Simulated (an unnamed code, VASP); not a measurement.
# Cross-check of Mg16O15 (V_O-V_O (F2 centre)) between VASP and the unnamed code

Wanted: the spread between two codes on one cell, functional and k mesh. The cell is taken from a series of runs on this material, whose earlier steps may have relaxed, scaled, displaced or heated it; both programs get it as it stands.

Method: plane waves, with VASP 6.6.1 beside it; PBE, in the unnamed code.

### 1. Set-up

The cell holds 62 atoms: 32 Mg and 30 O. Cell: a = 8.507 Å, b = 8.507 Å, c = 8.507 Å, α = 90.0°, β = 90.0°, γ = 90.0°. It derives from MgO (MgO (Fm-3m)). Nearest the centre at fractional (0.250, 0.375, 0.375): Mg11 at 1.52 Å, Mg8 at 1.54 Å, O55 at 2.61 Å, O40 at 2.61 Å, O52 at 2.61 Å, O37 at 2.61 Å, Mg29 at 2.62 Å, Mg18 at 2.62 Å.

Coordinates:

```xyz
62
Lattice="8.5074 0.0000 0.0000 0.0000 8.5074 0.0000 0.0000 0.0000 8.5074" Properties=species:S:1:pos:R:3 pbc="T T T"
Mg   -0.0023   -0.0044    0.0035
Mg   -0.0161    2.1216    2.1295
Mg    2.1252   -0.0174    2.1244
Mg    2.1251    2.1165   -0.0095
Mg   -0.0041   -0.0041    4.2571
Mg   -0.0041    2.1232    6.3845
Mg    2.1252   -0.0094    6.3898
Mg    2.1252    2.1042    4.2761
Mg   -0.0041    4.2492    0.0038
Mg   -0.0040    6.3765    2.1311
Mg    2.1252    4.2682    2.1121
Mg    2.1252    6.3819   -0.0016
Mg   -0.0160    4.2508    4.2587
Mg   -0.0023    6.3768    6.3847
Mg    2.1252    4.2560    6.3977
Mg    2.1252    6.3898    4.2639
Mg    4.2526   -0.0044    0.0035
Mg    4.2664    2.1216    2.1294
Mg    6.3789   -0.0078    2.1295
Mg    6.3788    2.1216    0.0001
Mg    4.2545   -0.0041    4.2571
Mg    4.2544    2.1232    6.3844
Mg    6.3789   -0.0041    6.3844
Mg    6.3789    2.1200    4.2604
Mg    4.2544    4.2492    0.0038
Mg    4.2544    6.3765    2.1311
Mg    6.3789    4.2526    2.1278
Mg    6.3789    6.3765    0.0038
Mg    4.2664    4.2508    4.2587
Mg    4.2526    6.3768    6.3846
Mg    6.3789    4.2509    6.3880
Mg    6.3788    6.3802    4.2587
O    -0.0068   -0.0091    2.1288
O    -0.0068    2.1209   -0.0012
O     2.1253   -0.0106   -0.0027
O    -0.0003   -0.0031    6.3835
O    -0.0060    2.1205    4.2598
O     2.1252   -0.0083    4.2634
O     2.1251    2.1169    6.3887
O    -0.0059    4.2519    2.1284
O    -0.0003    6.3755    0.0047
O     2.1252    4.2556   -0.0005
O     2.1252    6.3808    2.1247
O    -0.0067    4.2515    6.3894
O    -0.0068    6.3815    4.2593
O     2.1252    6.3832    6.3910
O     4.2572   -0.0091    2.1288
O     4.2571    2.1209   -0.0012
O     6.3789   -0.0040    0.0038
O     6.3789    2.1238    2.1316
O     4.2507   -0.0031    6.3834
O     4.2563    2.1205    4.2597
O     6.3789   -0.0019    4.2560
O     6.3789    2.1243    6.3822
O     4.2564    4.2520    2.1283
O     4.2507    6.3755    0.0047
O     6.3789    4.2481    0.0060
O     6.3789    6.3743    2.1322
O     4.2571    4.2515    6.3894
O     4.2572    6.3816    4.2593
O     6.3789    4.2488    4.2566
O     6.3789    6.3765    6.3843
```

### 2. VASP: single point, PBE

A single point takes one fixed geometry, so differences don't come from the geometry; what else differs is listed under the comparison.

Lines of VASP's logs that name or quote its potential files are left out.

Contents of INCAR:

```
  PREC = Accurate
  ENCUT = 520
  EDIFF = 1E-7
  ISMEAR = -1
  SIGMA = 0.01
  LREAL = Auto
  LASPH = T
  NELM = 100
  ALGO = Normal
  ISIF = 2
  LWAVE = F
  LCHARG = F
  GGA = PE
  NBANDS = 159
```

Contents of POSCAR:

```
Mg16O15
1.0
    8.5073883500      0.0000000000      0.0000000000
    0.0000000000      8.5073883500      0.0000000000
    0.0000000000      0.0000000000      8.5073883500
Mg O
32 30
Direct
   -0.0002651268     -0.0005189055      0.0004117367
   -0.0018936607      0.2493846000      0.2503063073
    0.2498067844     -0.0020501220      0.2497082176
    0.2497998406      0.2487815136     -0.0011165936
   -0.0004765378     -0.0004806598      0.5004004947
   -0.0004813544      0.2495729267      0.7504604636
    0.2498044305     -0.0011066978      0.7510858294
    0.2498012132      0.2473420526      0.5026327264
   -0.0004774281      0.4994749489      0.0004441657
   -0.0004751780      0.7495249199      0.2504950948
    0.2498039157      0.5017012933      0.2482624491
    0.2498045451      0.7501563752     -0.0001837401
   -0.0018856386      0.4996606347      0.5005878033
   -0.0002724524      0.7495621176      0.7504843070
    0.2498030284      0.5002752792      0.7520171150
    0.2498027094      0.7510937292      0.5011952176
    0.4998737547     -0.0005174950      0.0004112291
    0.5014930521      0.2493858406      0.2503016901
    0.7498024901     -0.0009118031      0.2503062645
    0.7497991646      0.2493828404      0.0000162175
    0.5000891812     -0.0004815051      0.5003962154
    0.5000777370      0.2495749293      0.7504587040
    0.7498017267     -0.0004762305      0.7504514528
    0.7498015708      0.2491909769      0.5007831822
    0.5000860293      0.4994739347      0.0004441770
    0.5000863829      0.7495268572      0.2504959199
    0.7498052314      0.4998663992      0.2501127911
    0.7498018168      0.7495234178      0.0004485225
    0.5014931884      0.4996621166      0.5005857620
    0.4998755932      0.7495574990      0.7504816314
    0.7498016707      0.4996666802      0.7508806948
    0.7498011209      0.7499602491      0.5005916860
   -0.0007944338     -0.0010717777      0.2502289710
   -0.0007959556      0.2493059105     -0.0001381224
    0.2498127079     -0.0012486092     -0.0003127501
   -0.0000367294     -0.0003692384      0.7503422980
   -0.0007084177      0.2492555930      0.5007146974
    0.2498092290     -0.0009724797      0.5011400489
    0.2497984087      0.2488296366      0.7509635221
   -0.0006984389      0.4997925907      0.2501841623
   -0.0000364397      0.7494087923      0.0005571713
    0.2498102809      0.5002285319     -0.0000573882
    0.2498067827      0.7500296464      0.2497533833
   -0.0007927739      0.4997376048      0.7510378480
   -0.0008045674      0.7501125662      0.5006635908
    0.2498026957      0.7503137521      0.7512286496
    0.5004110571     -0.0010732935      0.2502302816
    0.5004037182      0.2493039658     -0.0001415373
    0.7498038211     -0.0004725836      0.0004499131
    0.7498034424      0.2496380528      0.2505562083
    0.4996444956     -0.0003666268      0.7503399221
    0.5003070617      0.2492553602      0.5007106313
    0.7498045933     -0.0002179449      0.5002687922
    0.7498025927      0.2497036686      0.7501929682
    0.5003195097      0.4997958409      0.2501730395
    0.4996485537      0.7494113606      0.0005562136
    0.7498093407      0.4993454654      0.0007005808
    0.7498073088      0.7492682282      0.2506259506
    0.5004019375      0.4997395705      0.7510385134
    0.5004087220      0.7501190386      0.5006591253
    0.7498065431      0.4994192815      0.5003439615
    0.7498015327      0.7495210724      0.7504475653
```

Contents of KPOINTS:

```
Automatic mesh
0
Gamma
  1 1 1
```

The projector-augmented-wave data sets are Mg and O (PBE family, release 64).

On the command line:

```sh
$ mpirun -np 1 vasp_gam > vasp.out
```

Numbers of over 12 decimals in the logs are rounded to 6 here.

Log:

```text
[banner, memory and clock lines left out]
POSCAR found type information on POSCAR MgO
[...]
LDA part: xc-table for (Slater+PW92), standard interpolation
 POSCAR, INCAR and KPOINTS ok, starting setup
[...]
entering main loop
N       E                     dE             d eps       ncg     rms          rms(c)
DAV:   1     0.233518610476E+04    0.23352E+04   -0.13474E+05   326   0.149E+03
DAV:   2    -0.131393247032E+03   -0.24666E+04   -0.23584E+04   476   0.336E+02
DAV:   3    -0.400581262748E+03   -0.26919E+03   -0.26714E+03   372   0.118E+02
DAV:   4    -0.405817826306E+03   -0.52366E+01   -0.52241E+01   380   0.175E+01
[...]
DAV:  17    -0.357844433037E+03    0.37805E-06   -0.74519E-06   372   0.923E-03    0.512E-03
DAV:  18    -0.357844432761E+03    0.27525E-06   -0.15205E-06   364   0.341E-03    0.219E-03
DAV:  19    -0.357844432759E+03    0.27321E-08   -0.19512E-07   212   0.134E-03
   1 F= -.35784443E+03 E0= -.35784443E+03  d E =-.130949E-11
```

Hardware: 1 MPI rank of an x86-64 processor (model not recorded), shared host.

Parts of OUTCAR (step 2):

```text
 POSITION                                       TOTAL-FORCE (eV/Angst)
 -----------------------------------------------------------------------------------
      8.50513      8.50297      0.00350         0.000062     -0.000385     -0.000075
      8.49128      2.12161      2.12945        -0.009312     -0.001190      0.001245
      2.12520      8.48995      2.12436        -0.000409     -0.009958      0.000318
      2.12514      2.11648      8.49789        -0.000535      0.000189     -0.009054
      8.50333      8.50330      4.25710         0.000577     -0.000324      0.000583
      8.50329      2.12321      6.38446         0.000861     -0.000741     -0.000011
      2.12518      8.49797      6.38978        -0.000208      0.000254     -0.000220
      2.12516      2.10423      4.27609        -0.000655     -0.010749      0.010734
      8.50333      4.24923      0.00378         0.000829      0.000461     -0.000149
      8.50335      6.37650      2.13106         0.000636      0.000353     -0.000119
      2.12518      4.26817      2.11207        -0.000687      0.009583     -0.009147
      2.12518      6.38187      8.50583         0.000604     -0.001577      0.001931
      8.49135      4.25081      4.25869        -0.009695     -0.000732      0.001010
      8.50507      6.37682      6.38466         0.000235      0.000019      0.000558
[...]
-----------------------------------------------------------------------------------
    total drift:                                0.026260      0.060221     -0.056435

  FREE ENERGIE OF THE ION-ELECTRON SYSTEM (eV)
  ---------------------------------------------------
  free  energy   TOTEN  =      -357.8444327586 eV

  energy  without entropy=     -357.8444327586  energy(sigma->0) =     -357.84443276
```

The run ends at a pressure of 0.52 GPa, with forces up to 0.015 eV/Å.

[end of part 1 of 2]

[Lines on the potential files, build, host, timing and source positions are cut from VASP's logs without a mark.]

[Logs are printed without paths, hosts, clocks, repeated set-up lines and the standing remarks that a program may print on its own settings, such as how far it seeks lower states.]

[Hosts, paths, dates, database ids (printed as entryN), source tags and the programs' standing remarks are cut or masked in the printed files.]

[VASP runs that did not converge can be left out without a line of their own.]
